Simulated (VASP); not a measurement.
Computed with r2SCAN meta-GGA, VASP's PBE PAW potentials (set 64) (plane waves; VASP 6.6.1).

VASP input:

INCAR:
```
! general
SYSTEM =TiAl
PREC   =Accurate
ENCUT  =530
LREAL  =.FALSE.
LASPH  =.TRUE.

! electronic loop
EDIFF  =1E-7
NELM   =100
ALGO   =Normal
LMAXMIX=4
LMIXTAU=.TRUE.

! smearing
ISMEAR =1
SIGMA  =0.1

! functional
METAGGA=R2SCAN

! ions
IBRION =6
NSW    =1
ISIF   =3
POTIM  =0.015
NFREE  =2

! output
LWAVE  =.FALSE.
LCHARG =.FALSE.
```

File POSCAR:
```
TiAl
1
    3.1698665495     0.0000000000    -0.0000000000
   -0.0000000000     3.1698665495    -0.0000000000
    0.0000000000     0.0000000000     3.1698665495
Ti Al
1 1
Direct
  0.0000000000   0.0000000000   0.0000000000
  0.5000000000   0.5000000000   0.5000000000
```

**KPOINTS**
```
Automatic mesh
0
Gamma
10 10 10
0 0 0
```

POTCAR, in this order: Ti_sv Al (PBE.64 set). Program: vasp_std.

Output

### OUTCAR
```
 ion  position               nearest neighbor table
   1  0.000  0.000  0.000-   2 2.75   2 2.75   2 2.75   2 2.75   2 2.75   2 2.75   2 2.75   2 2.75
  LATTYP: Found a simple cubic cell.
 ALAT       =     3.1698665495
 Subroutine PRICEL returns:
 Original cell was already a primitive cell.
 Subroutine GETGRP returns: Found 48 space group operations
The static configuration has the point symmetry O_h .
The dynamic configuration has the point symmetry O_h .
 Subroutine INISYM returns: Found 48 space group operations
 Subroutine IBZKPT returns following result:
 Found     56 irreducible k-points:

 Following reciprocal coordinates:
            Coordinates               Weight
  0.000000  0.000000  0.000000      1.000000
  0.100000  0.000000  0.000000      6.000000
  0.200000  0.000000  0.000000      6.000000
  0.300000  0.000000  0.000000      6.000000
  0.400000  0.000000  0.000000      6.000000
  0.500000  0.000000  0.000000      3.000000
  0.100000  0.100000  0.000000     12.000000
  0.200000  0.100000  0.000000     24.000000
  0.300000  0.100000  0.000000     24.000000
  0.400000  0.100000  0.000000     24.000000
  0.500000  0.100000  0.000000     12.000000
  0.200000  0.200000  0.000000     12.000000
  0.300000  0.200000  0.000000     24.000000
  0.400000  0.200000  0.000000     24.000000
  0.500000  0.200000  0.000000     12.000000
  0.300000  0.300000  0.000000     12.000000
  0.400000  0.300000  0.000000     24.000000
  0.500000  0.300000  0.000000     12.000000
  0.400000  0.400000  0.000000     12.000000
  0.500000  0.400000  0.000000     12.000000
  0.500000  0.500000  0.000000      3.000000
  0.100000  0.100000  0.100000      8.000000
  0.200000  0.100000  0.100000     24.000000
  0.300000  0.100000  0.100000     24.000000
  0.400000  0.100000  0.100000     24.000000
...
```

**OSZICAR**
```
...
DAV:   7    -0.203103772213E+02    0.53422E-04   -0.10286E-04  7011   0.220E-01    0.817E-03
DAV:   8    -0.203103770907E+02    0.13067E-06   -0.18230E-05  7141   0.911E-02    0.223E-03
DAV:   9    -0.203103759015E+02    0.11892E-05   -0.83277E-07  8692   0.160E-02    0.419E-04
DAV:  10    -0.203103759367E+02   -0.35232E-07   -0.13295E-07  5594   0.552E-03
  11 F= -.20310376E+02 E0= -.20310258E+02  d E =-.353624E-03
       N       E                     dE             d eps       ncg     rms          rms(c)
DAV:   1    -0.203417165710E+02   -0.31341E-01   -0.94177E-01  7518   0.153E+01    0.881E-01
DAV:   2    -0.203214420226E+02    0.20275E-01   -0.33283E-02  7112   0.223E+00    0.480E-01
DAV:   3    -0.203148467761E+02    0.65952E-02   -0.64715E-03  8911   0.168E+00    0.863E-02
DAV:   4    -0.203100388852E+02    0.48079E-02   -0.41979E-03  7138   0.947E-01    0.538E-02
DAV:   5    -0.203103458769E+02   -0.30699E-03   -0.10140E-03  7071   0.536E-01    0.790E-03
DAV:   6    -0.203105248592E+02   -0.17898E-03   -0.18759E-04  7361   0.258E-01    0.487E-03
DAV:   7    -0.203101732739E+02    0.35159E-03   -0.96046E-05  7032   0.196E-01    0.458E-03
DAV:   8    -0.203103922951E+02   -0.21902E-03   -0.21699E-05  7095   0.934E-02    0.785E-04
DAV:   9    -0.203103671256E+02    0.25170E-04   -0.60273E-07  8448   0.143E-02    0.240E-04
DAV:  10    -0.203103772171E+02   -0.10091E-04   -0.12740E-07  4848   0.591E-03    0.159E-04
DAV:  11    -0.203103698667E+02    0.73504E-05   -0.39904E-08  3681   0.317E-03    0.114E-04
DAV:  12    -0.203103746770E+02   -0.48104E-05   -0.10446E-08  3624   0.213E-03    0.428E-05
DAV:  13    -0.203103751890E+02   -0.51194E-06   -0.30236E-09  3600   0.892E-04    0.335E-05
DAV:  14    -0.203103758788E+02   -0.68984E-06   -0.72009E-10  3561   0.447E-04    0.117E-05
DAV:  15    -0.203103760381E+02   -0.15926E-06   -0.15775E-10  3555   0.184E-04    0.649E-06
DAV:  16    -0.203103757164E+02    0.32165E-06   -0.69542E-11  3546   0.130E-04    0.640E-06
DAV:  17    -0.203103760245E+02   -0.30810E-06   -0.33384E-11  3540   0.788E-05    0.476E-06
DAV:  18    -0.203103760348E+02   -0.10252E-07   -0.92587E-12  3519   0.347E-05
  12 F= -.20310376E+02 E0= -.20310258E+02  d E =-.353417E-03
       N       E                     dE             d eps       ncg     rms          rms(c)
DAV:   1    -0.203437037135E+02   -0.33328E-01   -0.10833E+00  7183   0.163E+01    0.141E+00
DAV:   2    -0.203150643970E+02    0.28639E-01   -0.52286E-02  7109   0.281E+00    0.684E-01
DAV:   3    -0.203115402683E+02    0.35241E-02   -0.11885E-02  8570   0.202E+00    0.116E-01
DAV:   4    -0.203106688470E+02    0.87142E-03   -0.47855E-03  7141   0.953E-01    0.574E-02
DAV:   5    -0.203103772809E+02    0.29157E-03   -0.51600E-04  7501   0.336E-01    0.219E-02
DAV:   6    -0.203104364143E+02   -0.59133E-04   -0.16661E-04  7113   0.287E-01    0.821E-03
DAV:   7    -0.203103769597E+02    0.59455E-04   -0.10374E-04  7011   0.221E-01    0.781E-03
DAV:   8    -0.203103772736E+02   -0.31383E-06   -0.17279E-05  7146   0.880E-02    0.198E-03
DAV:   9    -0.203103759811E+02    0.12925E-05   -0.77887E-07  8157   0.168E-02    0.394E-04
DAV:  10    -0.203103760037E+02   -0.22610E-07   -0.14111E-07  5933   0.574E-03
  13 F= -.20310376E+02 E0= -.20310258E+02  d E =-.353618E-03
       N       E                     dE             d eps       ncg     rms          rms(c)
DAV:   1    -0.203234734040E+02   -0.13097E-01   -0.13268E+00  3461   0.306E+01    0.570E-01
DAV:   2    -0.203220741038E+02    0.13993E-02   -0.13455E-01  2784   0.443E+00    0.345E-01
DAV:   3    -0.203181210168E+02    0.39531E-02   -0.77483E-03  3763   0.183E+00    0.996E-02
DAV:   4    -0.203110489871E+02    0.70720E-02   -0.39806E-03  3013   0.126E+00    0.164E-02
DAV:   5    -0.203115728162E+02   -0.52383E-03   -0.87390E-04  2934   0.592E-01    0.917E-03
DAV:   6    -0.203115497621E+02    0.23054E-04   -0.12251E-04  3315   0.217E-01    0.473E-03
DAV:   7    -0.203114583230E+02    0.91439E-04   -0.12737E-05  3059   0.541E-02    0.154E-03
DAV:   8    -0.203115433085E+02   -0.84985E-04   -0.22497E-06  3178   0.240E-02    0.664E-04
DAV:   9    -0.203114875047E+02    0.55804E-04   -0.10826E-06  3480   0.218E-02    0.386E-04
DAV:  10    -0.203115085384E+02   -0.21034E-04   -0.14072E-07  2176   0.641E-03    0.218E-04
DAV:  11    -0.203115014475E+02    0.70908E-05   -0.19913E-08  1491   0.208E-03    0.955E-05
DAV:  12    -0.203115036804E+02   -0.22329E-05   -0.10376E-08  1485   0.267E-03    0.378E-05
DAV:  13    -0.203115021928E+02    0.14876E-05   -0.22833E-09  1476   0.798E-04    0.165E-05
DAV:  14    -0.203115026701E+02   -0.47725E-06   -0.46805E-10  1461   0.390E-04    0.919E-06
DAV:  15    -0.203115028206E+02   -0.15053E-06   -0.13857E-10  1464   0.186E-04    0.389E-06
DAV:  16    -0.203115026951E+02    0.12551E-06   -0.37540E-11  1467   0.929E-05    0.262E-06
DAV:  17    -0.203115027721E+02   -0.77028E-07   -0.12007E-11  1455   0.558E-05
  14 F= -.20311503E+02 E0= -.20311327E+02  d E =-.528456E-03
       N       E                     dE             d eps       ncg     rms          rms(c)
DAV:   1    -0.202856169819E+02    0.25886E-01   -0.25856E+00  3702   0.473E+01    0.296E-01
DAV:   2    -0.203137591311E+02   -0.28142E-01   -0.21536E-01  2802   0.620E+00    0.176E-01
DAV:   3    -0.203120131972E+02    0.17459E-02   -0.10275E-02  3361   0.184E+00    0.955E-02
DAV:   4    -0.203120269110E+02   -0.13714E-04   -0.32177E-03  2904   0.117E+00    0.325E-02
DAV:   5    -0.203114458400E+02    0.58107E-03   -0.15769E-03  2838   0.852E-01    0.835E-03
DAV:   6    -0.203114928715E+02   -0.47031E-04   -0.46458E-05  3476   0.105E-01    0.686E-03
DAV:   7    -0.203114948745E+02   -0.20030E-05   -0.42762E-06  3049   0.304E-02    0.429E-03
DAV:   8    -0.203115027660E+02   -0.78916E-05   -0.21186E-05  3226   0.107E-01    0.209E-03
DAV:   9    -0.203115029108E+02   -0.14478E-06   -0.19638E-06  3103   0.221E-02    0.112E-03
DAV:  10    -0.203115029344E+02   -0.23620E-07   -0.43938E-07  2976   0.137E-02
  15 F= -.20311503E+02 E0= -.20311327E+02  d E =-.528545E-03
       N       E                     dE             d eps       ncg     rms          rms(c)
DAV:   1    -0.203034220023E+02    0.80809E-02   -0.86931E-01  3828   0.289E+01    0.140E-01
DAV:   2    -0.203121650395E+02   -0.87430E-02   -0.68259E-02  2805   0.358E+00    0.951E-02
DAV:   3    -0.203116470706E+02    0.51797E-03   -0.28734E-03  3322   0.885E-01    0.482E-02
DAV:   4    -0.203116030765E+02    0.43994E-04   -0.66500E-04  2979   0.580E-01    0.191E-02
DAV:   5    -0.203114700513E+02    0.13303E-03   -0.44118E-04  2829   0.446E-01    0.531E-03
DAV:   6    -0.203115005998E+02   -0.30548E-04   -0.38009E-05  3266   0.107E-01    0.330E-03
DAV:   7    -0.203114996421E+02    0.95769E-06   -0.27305E-06  3276   0.212E-02    0.146E-03
DAV:   8    -0.203114993564E+02    0.28569E-06   -0.12344E-06  2972   0.275E-02    0.506E-04
DAV:   9    -0.203114995103E+02   -0.15397E-06   -0.38465E-07  2916   0.908E-03    0.227E-04
DAV:  10    -0.203114995250E+02   -0.14700E-07   -0.23813E-08  1485   0.241E-03
  16 F= -.20311500E+02 E0= -.20311323E+02  d E =-.528379E-03
       N       E                     dE             d eps       ncg     rms          rms(c)
DAV:   1    -0.203115783057E+02   -0.78795E-04   -0.73653E-02  2780   0.177E+00    0.757E-02
DAV:   2    -0.203115047019E+02    0.73604E-04   -0.11380E-03  3342   0.335E-01    0.454E-02
DAV:   3    -0.203114874326E+02    0.17269E-04   -0.13951E-04  3117   0.145E-01    0.153E-02
DAV:   4    -0.203114965648E+02   -0.91322E-05   -0.54800E-05  3153   0.966E-02    0.591E-03
DAV:   5    -0.203114992787E+02   -0.27139E-05   -0.10470E-05  2868   0.318E-02    0.308E-03
DAV:   6    -0.203114995484E+02   -0.26975E-06   -0.17912E-06  3066   0.180E-02    0.153E-03
DAV:   7    -0.203114993926E+02    0.15581E-06   -0.86309E-07  3032   0.131E-02    0.365E-04
DAV:   8    -0.203114994318E+02   -0.39160E-07   -0.10352E-07  1747   0.368E-03
  17 F= -.20311499E+02 E0= -.20311323E+02  d E =-.528366E-03
```

OUTCAR:
```
------------------------ aborting loop because EDIFF is reached ----------------------------------------
  FORCE on cell =-STRESS in cart. coord.  units (eV):
  Direction    XX          YY          ZZ          XY          YZ          ZX
  --------------------------------------------------------------------------------------
  Total        0.0491075      0.0510278      0.0510278      0.0000000      0.0000000     -0.0000000
  in kB        2.4702195      2.5668142      2.5668142      0.0000000      0.0000000     -0.0000000
  external PRESSURE =       2.5346159 kB  Pullay stress =       0.0000000 kB
  volume of cell :       31.85
      direct lattice vectors                 reciprocal lattice vectors
     3.169866550  0.000000000  0.000000000     0.315470694  0.000000000  0.000000000
     0.000000000  3.169866550  0.000000000     0.000000000  0.315470694  0.000000000
     0.000000000  0.000000000  3.169866550     0.000000000  0.000000000  0.315470694
 POSITION                                       TOTAL-FORCE (eV/Angst)
 -----------------------------------------------------------------------------------
      0.00000      0.00000      0.00000        -0.104032      0.000000     -0.000000
      1.56993      1.58493      1.58493         0.104032     -0.000000      0.000000
 -----------------------------------------------------------------------------------
    total drift:                               -0.000408      0.000000      0.000000
  FREE ENERGIE OF THE ION-ELECTRON SYSTEM (eV)
  ---------------------------------------------------
  free  energy   TOTEN  =       -20.3114994318 eV

  energy  without entropy=      -20.3109710656  energy(sigma->0) =      -20.31132331

   1 f  =    9.905776 THz    62.239826 2PiTHz  330.421119 cm-1    40.966979 meV
             X         Y         Z           dx          dy          dz
      0.000000  0.000000  0.000000     0.599925    0.000000   -0.000000
      1.584933  1.584933  1.584933    -0.800056   -0.000000    0.000000

   2 f  =    9.905776 THz    62.239826 2PiTHz  330.421119 cm-1    40.966979 meV
             X         Y         Z           dx          dy          dz
      0.000000  0.000000  0.000000     0.000000    0.599925   -0.000000
      1.584933  1.584933  1.584933     0.000000   -0.800056    0.000000

   3 f  =    9.905776 THz    62.239826 2PiTHz  330.421119 cm-1    40.966979 meV
             X         Y         Z           dx          dy          dz
      0.000000  0.000000  0.000000    -0.000000   -0.000000   -0.599925
      1.584933  1.584933  1.584933    -0.000000    0.000000    0.800056

   4 f/i=    0.005206 THz     0.032707 2PiTHz    0.173637 cm-1     0.021528 meV
             X         Y         Z           dx          dy          dz
      0.000000  0.000000  0.000000    -0.000000   -0.800056    0.000000
      1.584933  1.584933  1.584933    -0.000000   -0.599925    0.000000

   5 f/i=    0.005206 THz     0.032707 2PiTHz    0.173637 cm-1     0.021528 meV
             X         Y         Z           dx          dy          dz
      0.000000  0.000000  0.000000     0.000000    0.000000    0.800056
      1.584933  1.584933  1.584933     0.000000    0.000000    0.599925

   6 f/i=    0.005206 THz     0.032707 2PiTHz    0.173637 cm-1     0.021528 meV
             X         Y         Z           dx          dy          dz
      0.000000  0.000000  0.000000     0.800056   -0.000000   -0.000000
      1.584933  1.584933  1.584933     0.599925   -0.000000    0.000000

 ELASTIC MODULI CONTR FROM IONIC RELAXATION (kBar)
 Direction    XX          YY          ZZ          XY          YZ          ZX
 --------------------------------------------------------------------------------
 XX           0.0000      0.0000      0.0000      0.0000      0.0000      0.0000
 YY           0.0000      0.0000      0.0000      0.0000      0.0000      0.0000
 ZZ           0.0000      0.0000      0.0000      0.0000      0.0000      0.0000
 XY           0.0000      0.0000      0.0000      0.0000      0.0000      0.0000
 YZ           0.0000      0.0000      0.0000      0.0000      0.0000      0.0000
 ZX           0.0000      0.0000      0.0000      0.0000      0.0000      0.0000
 --------------------------------------------------------------------------------

 TOTAL ELASTIC MODULI (kBar)
 Direction    XX          YY          ZZ          XY          YZ          ZX
 --------------------------------------------------------------------------------
 XX        1072.7951   1284.7869   1284.7869      0.0000     -0.0000      0.0000
 YY        1284.7869   1072.7951   1284.7869      0.0000      0.0000      0.0000
 ZZ        1284.7869   1284.7869   1072.7951     -0.0000      0.0000     -0.0000
 XY           0.0000      0.0000     -0.0000    849.9612      0.0000      0.0000
 YZ          -0.0000      0.0000      0.0000      0.0000    849.9612      0.0000
 ZX           0.0000      0.0000     -0.0000      0.0000      0.0000    849.9612
 --------------------------------------------------------------------------------
```
(Selected blocks of OUTCAR.)

Finite-difference elastic constants of metals are sensitive to mesh and smearing; shear constants can be off by tens of GPa.

The structure comes from a computed database's TiAl entry (Pm-3m); how it stands against other phases isn't given here. It was relaxed first, with its cubic symmetry kept. C11 comes out below C12, so as computed this cubic cell is mechanically unstable against a tetragonal distortion, and its constants are those of a symmetry-held structure, not of the stable tetragonal TiAl. The electron count is odd and the run is not spin-polarised, which forces a metal.
